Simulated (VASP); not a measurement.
Data:

```xyz
2
Lattice="1.7915 -3.1029 0.0000 1.7915 3.1029 0.0000 0.0000 0.0000 5.5348" Properties=species:S:1:pos:R:3 pbc="T T T"
Er     1.7915     1.0343     1.3837
Er     1.7915    -1.0343     4.1511
```

The numbers are results of PBE GGA, VASP's PBE PAW potentials (set 64) (plane waves; VASP), not measurements. Run with 480 eV cut-off, 12×12×6 Γ-centred mesh, first-order Methfessel-Paxton smearing of 0.10 eV, potentials Er_3.

The 4f electrons are frozen in the core of the lanthanide potential, so the 4f levels and their magnetism are missing.

Each row applies one change to this cell, which was relaxed at other settings and keeps the small stress of the first row; at a fixed cut-off the stress holds a Pulay part, so it need not integrate to ΔE exactly. Stress is in GPa, positive when the cell is compressed.

```
change                                                   ΔE (meV/atom)    σxx    σyy    σzz  largest shear component, with its sign (GPa)  largest force (eV/Å)
-------------------------------------------------------  -------------  -----  -----  -----  --------------------------------------------  --------------------
none                                                               0.0   0.10   0.10   0.21                                          0.00                 0.000
biaxial strain of +1.5 % in the xy plane                           4.2  -1.53  -1.53  -0.43                                          0.00                 0.000
uniaxial strain of -3.0 % along y with the ions relaxed            8.7   0.95   2.87   0.93                                          0.00                 0.010
uniaxial strain of -3.0 % along y                                  8.9   0.86   2.96   0.96                                          0.00                 0.033
atom 2 (Er) moved by -0.200 Å along z                             43.9   0.13   0.13   1.49                                          0.00                 0.885
biaxial strain of -1.0 % in the xz plane                           2.9   1.30   0.56   1.35                                          0.00                 0.013
```

Failed runs are left out, and for metals the shear rows, which the mesh's noise covers.

The compound is Er in the hcp structure.
